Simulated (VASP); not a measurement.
These are PBE GGA, VASP's PBE PAW potentials (set 64) (plane waves; VASP) values and carry that method's errors.

VASP ran on this input.

File KPOINTS:
```
K-points
0
G
 11 11 6
0 0 0
```

File POSCAR:
```
Er
1
    1.8131930000    -3.0636130000     0.0000000000
    1.8131930000     3.0636130000     0.0000000000
    0.0000000000     0.0000000000     5.4381770000
Er
2
Direct
  0.3333330000   0.6666670000   0.2500000000
  0.6941370000   0.3608030000   0.7500000000
```

### INCAR
```
SYSTEM=Er
PREC=Accurate; ENCUT=400; LREAL=F
LASPH=T
EDIFF=1E-6; NELM=100; ALGO=Normal
LMAXMIX=6
ISMEAR=2; SIGMA=0.5
GGA=PE
ISIF=2
LWAVE=F; LCHARG=F
```

POTCAR, in this order: Er_3 (PBE.64 set). Program: vasp_std.

The resulting files:

OSZICAR:
```
       N       E                     dE             d eps       ncg     rms          rms(c)
DAV:   1     0.392943963080E+02    0.39294E+02   -0.78463E+03 10935   0.118E+03
DAV:   2    -0.655274517804E+01   -0.45847E+02   -0.44504E+02 10568   0.483E+02
DAV:   3    -0.886865428700E+01   -0.23159E+01   -0.21528E+01 11371   0.563E+01
DAV:   4    -0.896710100939E+01   -0.98447E-01   -0.92494E-01 11397   0.103E+01
DAV:   5    -0.897217131961E+01   -0.50703E-02   -0.48861E-02 10963   0.184E+00    0.249E+01
DAV:   6    -0.896889085427E+01    0.32805E-02   -0.30899E-02 10688   0.341E+00    0.148E+01
DAV:   7    -0.897929934370E+01   -0.10408E-01   -0.52780E-02 10306   0.441E+00    0.375E-01
DAV:   8    -0.897909666030E+01    0.20268E-03   -0.34346E-03 10424   0.806E-01    0.968E-02
DAV:   9    -0.897910381620E+01   -0.71559E-05   -0.20045E-04 10820   0.196E-01    0.320E-02
DAV:  10    -0.897909766760E+01    0.61486E-05   -0.27284E-05 10768   0.668E-02    0.415E-02
DAV:  11    -0.897909853895E+01   -0.87135E-06   -0.19418E-06  7030   0.193E-02
   1 F= -.89790985E+01 E0= -.89741227E+01  d E =-.199033E-01
```

**OUTCAR**
```
------------------------ aborting loop because EDIFF is reached ----------------------------------------
  FORCE on cell =-STRESS in cart. coord.  units (eV):
  Direction    XX          YY          ZZ          XY          YZ          ZX
  --------------------------------------------------------------------------------------
  Total       -0.1458109      0.4768144      0.8413691     -0.1582285      0.0000000      0.0000000
  in kB       -3.8666903     12.6444126     22.3118644     -4.1959868      0.0000000      0.0000000
  external PRESSURE =      10.3631956 kB  Pullay stress =       0.0000000 kB
  volume of cell :       60.42
      direct lattice vectors                 reciprocal lattice vectors
     1.813193000 -3.063613000  0.000000000     0.275756635 -0.163205992  0.000000000
     1.813193000  3.063613000  0.000000000     0.275756635  0.163205992  0.000000000
     0.000000000  0.000000000  5.438177000     0.000000000  0.000000000  0.183885151
 POSITION                                       TOTAL-FORCE (eV/Angst)
 -----------------------------------------------------------------------------------
      1.81319      1.02121      1.35954         0.146420      0.033894      0.000000
      1.91281     -1.02121      4.07863        -0.146420     -0.033894      0.000000
 -----------------------------------------------------------------------------------
    total drift:                                0.000008      0.000000      0.000000
  FREE ENERGIE OF THE ION-ELECTRON SYSTEM (eV)
  ---------------------------------------------------
  free  energy   TOTEN  =        -8.9790985389 eV

  energy  without entropy=       -8.9591952237  energy(sigma->0) =       -8.97412271
```
(Selected blocks of OUTCAR.)

File OUTCAR:
```
 val. band max:        3.0341525358   @ k =   0.4545   0.2727   0.5000

 cond. band min:       3.0361840248   @ k =   0.0909  -0.3636   0.0000


 Fermi energy:         3.0349962366

 k-point     1 :       0.0000    0.0000    0.0000
  band No.  band energies     occupation
      1     -21.9456      2.00000
      2     -21.4209      2.00000
      3     -21.3882      2.00000
      4     -21.2952      2.00000
      5     -21.2755      2.00000
      6     -21.2234      2.00000
      7      -2.4533      2.00000
      8       0.8470      2.00000
      9       4.3472      0.00276
     10       4.7886      0.00004
     11       5.1673      0.00000
     12       5.4265      0.00000
     13       5.8372      0.00000

 k-point     2 :       0.0909   -0.0000    0.0000
  band No.  band energies     occupation
      1     -21.9283      2.00000
      2     -21.4494      2.00000
      3     -21.3996      2.00000
      4     -21.3156      2.00000
      5     -21.2894      2.00000
      6     -21.2337      2.00000
      7      -2.2602      2.00000
      8       1.0336      2.00000
      9       4.1403      0.00830
     10       4.4119      0.00171
     11       5.3012      0.00000
     12       5.4068      0.00000
     13       5.6588      0.00000

 k-point     3 :      -0.0000    0.0909    0.0000
  band No.  band energies     occupation
      1     -21.9305      2.00000
      2     -21.4340      2.00000
      3     -21.4148      2.00000
      4     -21.3256      2.00000
      5     -21.2792      2.00000
      6     -21.2313      2.00000
      7      -2.2618      2.00000
      8       1.0246      2.00000
      9       4.0988      0.00929
     10       4.4708      0.00106
     11       5.2227      0.00000
     12       5.3902      0.00000
     13       5.8412      0.00000

 k-point     4 :       0.1818   -0.0000    0.0000
  band No.  band energies     occupation
      1     -21.8788      2.00000
      2     -21.5257      2.00000
      3     -21.4289      2.00000
...
```

The 4f electrons are frozen in the core of the lanthanide potential, so 4f levels and their magnetism are missing. Er is a metal: the band maximum and minimum printed above are only the mesh's levels next to the Fermi energy, not the edges of a gap.

The compound is Er in the hcp structure. The cell was not relaxed at this level: it is strained off the hexagonal shape (the angle between the in-plane vectors is 118.8°), and atoms are displaced from their ideal sites. The run is one of a series of settings (ISMEAR = 2, SIGMA = 0.5 against the base run), some of them coarse on purpose.
